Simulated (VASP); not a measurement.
# KLuS2 (P1) in VASP: single point with r2SCAN

Aim: the single point of KLuS2 with r2SCAN.

Everything below comes from runs of VASP 6.6.1. Logs are shortened: lines on timing, memory, paths and dates and some standing lists are left out, and cuts for length are marked.

## 1. The structure

The typed cell holds 4 atoms: a = 3.817 Å, b = 3.927 Å, c = 7.936 Å, α = 103.72°, β = 103.89°, γ = 59.75°.

The cell was built by a generator and needn't be a form met in nature.

## 2. Single point, r2SCAN

Contents of POSCAR:

```
KLuS2
1.0
    1.8739975600      3.3254119200      0.0066861200
   -1.9842970000      3.3890935100      0.0176706700
    0.0158139100     -2.2113440200      7.6215946600
Lu S K
1 2 1
Direct
    0.5073430000      0.5087910000      0.4827640000
    0.2787080000      0.1882040000      0.7100070000
    0.8000340000      0.7661430000      0.3146170000
    0.0246710000      0.9399620000      0.9897190000
```

Contents of INCAR.step1:

```
PREC     = Accurate       # precision mode
ENCUT    = 520            # plane-wave cutoff, eV
ISMEAR   = -5             # smearing method
SIGMA    = 0.1            # smearing width, eV
LREAL    = F              # projectors in reciprocal space
LASPH    = T              # aspherical terms in the spheres
NELM     = 100            # most SCF steps
GGA      = PE             # functional
ALGO     = Normal         # electronic algorithm
EDIFF    = 1E-4           # SCF threshold, eV
LWAVE    = T              # write WAVECAR
LCHARG   = F              # write CHGCAR
```

Contents of INCAR.step2:

```
PREC     = Accurate       # precision mode
ENCUT    = 520            # plane-wave cutoff, eV
EDIFF    = 1E-7           # SCF threshold, eV
ISMEAR   = -1             # smearing method
SIGMA    = 0.1            # smearing width, eV
LREAL    = F              # projectors in reciprocal space
LASPH    = T              # aspherical terms in the spheres
NELM     = 100            # most SCF steps
ALGO     = Normal         # electronic algorithm
ISIF     = 2              # what is computed and relaxed
LWAVE    = F              # write WAVECAR
LCHARG   = F              # write CHGCAR
METAGGA  = R2SCAN         # meta-GGA
LMIXTAU  = T            
LORBIT   = 11             # projections on sites
ISTART   = 1
```

Contents of KPOINTS:

```
Automatic mesh
0
Gamma
  6 5 3
  0.5 0 0
```

Potentials or basis: VASP PAW PBE potentials, release 64 (Lu, S, K_sv).

Command:

```
$ cat potpaw_PBE.64/Lu/POTCAR potpaw_PBE.64/S/POTCAR potpaw_PBE.64/K_sv/POTCAR > POTCAR
$ cp INCAR.step1 INCAR
$ mpirun -np 1 vasp_std > vasp.out
$ cp INCAR.step2 INCAR
$ mpirun -np 1 vasp_std > vasp.out
```

OUTCAR:

```text
PREC = Accurate
   ENCUT = 520
   EDIFF = 1E-7
   ISMEAR = -1
   LREAL = F
   LASPH = T
   NELM = 100
   ISIF = 2
   METAGGA = R2SCAN
   LORBIT = 11
   ISTART = 1

 ion  position               nearest neighbor table
   1  0.507  0.509  0.483-   3 2.50   3 2.56   3 2.67   2 2.69   2 2.88   2 2.92
   2  0.279  0.188  0.710-   1 2.69   1 2.88   1 2.92   4 3.03   4 3.10   4 3.14
   3  0.800  0.766  0.315-   1 2.50   1 2.56   1 2.67   4 3.21
   4  0.025  0.940  0.990-   2 3.03   2 3.10   2 3.14   3 3.21

  LATTYP: Found a triclinic cell.
 ALAT       =     3.8171030896
 B/A-ratio  =     1.0288697977
 C/A-ratio  =     2.0794449279
 COS(alpha) =     0.0051496806
 COS(beta)  =     0.2408482250
 COS(gamma) =     0.5037505317

  Lattice vectors:

 A1 = (   1.8739975600,   3.3254119200,   0.0066861200)
 A2 = (  -1.9842970000,   3.3890935100,   0.0176706700)
 A3 = (   1.8898114700,   1.1140679000,   7.6282807800)

Analysis of symmetry for initial positions (statically):
=====================================================================
 Subroutine PRICEL returns:
 Original cell was already a primitive cell.

 Routine SETGRP: Setting up the symmetry group for a
 triclinic supercell.

 Subroutine GETGRP returns: Found  1 space group operations
 (whereof  1 operations were pure point group operations)
 out of a pool of  2 trial point group operations.

The static configuration has the point symmetry C_1 .

Analysis of symmetry for dynamics (positions and initial velocities):
=====================================================================
 Subroutine PRICEL returns:
 Original cell was already a primitive cell.

 Routine SETGRP: Setting up the symmetry group for a
 triclinic supercell.

 Subroutine GETGRP returns: Found  1 space group operations
 (whereof  1 operations were pure point group operations)
 out of a pool of  2 trial point group operations.

The dynamic configuration has the point symmetry C_1 .

 Subroutine INISYM returns: Found  1 space group operations
 (whereof  1 operations are pure point group operations),
 and found     1 'primitive' translations

----------------------------------------------------------------------------------------

                                     Primitive cell

  volume of cell :      98.8009

[... 99 lines left out ...]
   ISYM   =      2    0-nonsym 1-usesym 2-fastsym
   POTIM  = 0.5000    time-step for ionic-motion
   TEBEG  =    0.0;   TEEND  =   0.0 temperature during run
   PSTRESS=    0.0 pullay stress
   NELECT =      46.0000    total number of electrons
   NUPDOWN=      -1.0000    fix difference up-down
   EMIN   =  10.00;   EMAX   =-10.00  energy-range for DOS
   EFERMI =   0.00;   METHOD = LEGACY
   ISMEAR =    -1;   SIGMA  =   0.10  broadening in eV -4-tet -1-fermi 0-gaus
   EFERMI_NEDOS =   21; number of points for ismear=-14 and -15
   IALGO  =     38    algorithm
   IMIX   =      4    mixing-type and parameters
     AMIX     =   0.40;   BMIX     =  1.00
     AMIX_MAG =   1.60;   BMIX_MAG =  1.00
  volume/ion in A,a.u.               =      24.70       166.69
  Fermi-wavevector in a.u.,A,eV,Ry     =   1.268841  2.397761 21.904789  1.609957
  Thomas-Fermi vector in A             =   2.401914
   LORBIT       =     11    0 simple, 1 ext, 2 COOP (PROOUT), +10 PAW based schemes
   METAGGA = R2SCAN    functional components
   LHFCALC =     F    Hartree Fock is set to
   AEXX    =    0.0000 exact exchange contribution
   IVDW    =     0    specifies the selected vdW correction
   LEPSILON=     F    determine dielectric tensor
   LRPA    =     F    only Hartree local field effects (RPA)
 non-spin polarized calculation
  energy-cutoff  :      520.00
  volume of cell :       98.80
 maximum number of plane-waves:      2675
   NGX = 15   NGY = 15   NGZ = 29

 number of electron      46.0000007 magnetization

 Free energy of the ion-electron system (eV)
  ---------------------------------------------------
  ext. energy  EPLUGINS =         0.00000000
  ---------------------------------------------------
  free energy    TOTEN  =       -68.20948113 eV

  energy without entropy =      -68.20947982  energy(sigma->0) =      -68.20948048

 E-fermi :   3.1055     XC(G=0):  -9.8239

 val. band max:        1.8254417161   @ k =   0.0833   0.0000   0.0000
 cond. band min:       4.3426342072   @ k =   0.4167   0.0000   0.3333
 fundamental gap:      2.5171924911
 Fermi energy:         3.1054953031

 k-point     1 :       0.0833    0.0000    0.0000
  band No.  band energies     occupation
      1     -54.9577      2.00000
      2     -29.0378      2.00000
      3     -25.0263      2.00000
      4     -24.9664      2.00000
      5     -24.9321      2.00000
      6     -11.9015      2.00000
[... 709 lines left out ...]
     26       7.2329      0.00000
     27       7.9851      0.00000

 [... further k-points ...]

------------------------ aborting loop because EDIFF is reached ----------------------------------------

  FORCE on cell =-STRESS in cart. coord.  units (eV):
  Direction    XX          YY          ZZ          XY          YZ          ZX
  --------------------------------------------------------------------------------------
  -------------------------------------------------------------------------------------
  Total        2.3623278      2.3209159     -1.3667244      1.2824158      0.2949771      0.4367912
  in kB       38.3080161     37.6364713    -22.1630973     20.7959298      4.7834123      7.0830997
  external PRESSURE =      17.9271300 kB  Pullay stress =       0.0000000 kB

 VOLUME and BASIS-vectors are now :
 -----------------------------------------------------------------------------
  energy-cutoff  :      520.00
  volume of cell :       98.80
      direct lattice vectors                 reciprocal lattice vectors
     1.873997560  3.325411920  0.006686120     0.261833259  0.153073305  0.043869708
    -1.984297000  3.389093510  0.017670670    -0.256674949  0.144560807  0.042475719
     0.015813910 -2.211344020  7.621594660     0.000365405 -0.000469449  0.131069173

 POSITION                                       TOTAL-FORCE (eV/Angst)
 -----------------------------------------------------------------------------------
     -0.05120      2.34391      3.69181         0.796994     -0.119398      2.562509
      0.16007     -0.00541      5.41657        -0.333782      0.108012     -1.081833
     -0.01602      4.56125      2.41677        -0.481790     -0.124386     -1.421594
     -1.80328      1.07905      7.56001         0.018579      0.135773     -0.059082
 -----------------------------------------------------------------------------------
    total drift:                                0.012869      0.020174      0.015874

  FREE ENERGIE OF THE ION-ELECTRON SYSTEM (eV)
  ---------------------------------------------------
  free  energy   TOTEN  =       -68.2094811347 eV

  energy  without entropy=      -68.2094798190  energy(sigma->0) =      -68.20948048

 total charge

# of ion       s       p       d       f       tot
--------------------------------------------------
    1        2.206   6.096   0.778  14.041  23.121
    2        1.308   2.468   0.000   0.000   3.776
    3        1.310   2.547   0.000   0.000   3.857
    4        1.963   5.681   0.035   0.000   7.679
--------------------------------------------------
tot          6.786  16.792   0.813  14.041  38.432
```

OSZICAR.step1:

```text
N       E                     dE             d eps       ncg     rms          rms(c)
DAV:   1     0.340211787786E+03    0.34021E+03   -0.19797E+04  3282   0.448E+03
DAV:   2     0.241854380496E+02   -0.31603E+03   -0.30721E+03  2838   0.613E+02
DAV:   3    -0.190731602310E+02   -0.43259E+02   -0.42663E+02  3408   0.141E+02
DAV:   4    -0.219010479333E+02   -0.28279E+01   -0.28180E+01  4060   0.322E+01
DAV:   5    -0.220076143333E+02   -0.10657E+00   -0.10643E+00  3870   0.501E+00    0.894E+00
DAV:   6    -0.207986822853E+02    0.12089E+01   -0.24438E+00  4233   0.706E+01    0.571E+00
DAV:   7    -0.208106743561E+02   -0.11992E-01   -0.32026E+00  2953   0.951E+00    0.376E+00
DAV:   8    -0.207855272883E+02    0.25147E-01   -0.30065E-01  3060   0.743E+00    0.210E+00
DAV:   9    -0.207890062829E+02   -0.34790E-02   -0.49399E-02  3569   0.139E+00    0.282E-01
DAV:  10    -0.207899016316E+02   -0.89535E-03   -0.36285E-03  3668   0.520E-01    0.171E-01
DAV:  11    -0.207903303804E+02   -0.42875E-03   -0.56904E-04  3017   0.199E-01    0.807E-02
DAV:  12    -0.207906293884E+02   -0.29901E-03   -0.44516E-04  2370   0.132E-01    0.260E-02
DAV:  13    -0.207906451357E+02   -0.15747E-04   -0.82763E-05  1948   0.621E-02
   1 F= -.20790645E+02 E0= -.20790645E+02  d E =0.000000E+00
```

Run time: 6.7 min. Hardware: 1 thread of Intel Xeon Platinum 8488C (Sapphire Rapids), shared host; peak memory 0.32 GiB.

Results:

```yaml
Free_energy: -68.2095 eV
Pressure: 1.8 GPa
Largest_force: 2.686 eV/Å
Band_gap_on_the_k_mesh: 2.52 eV, indirect (least direct gap 3.25 eV)
Valence_electrons_inside_the_program's_atomic_spheres: Lu 23.12; S 3.78, 3.86; K 7.68
```

Forces on the atoms (eV/Å):
```
Lu   0.797 -0.119  2.563
S   -0.334  0.108 -1.082
S   -0.482 -0.124 -1.422
K    0.019  0.136 -0.059
```

Caveat: the PAW data sets were made with another functional, which shifts forces and pressure a little; spin-orbit coupling is left out, which moves the levels of the heavy elements.
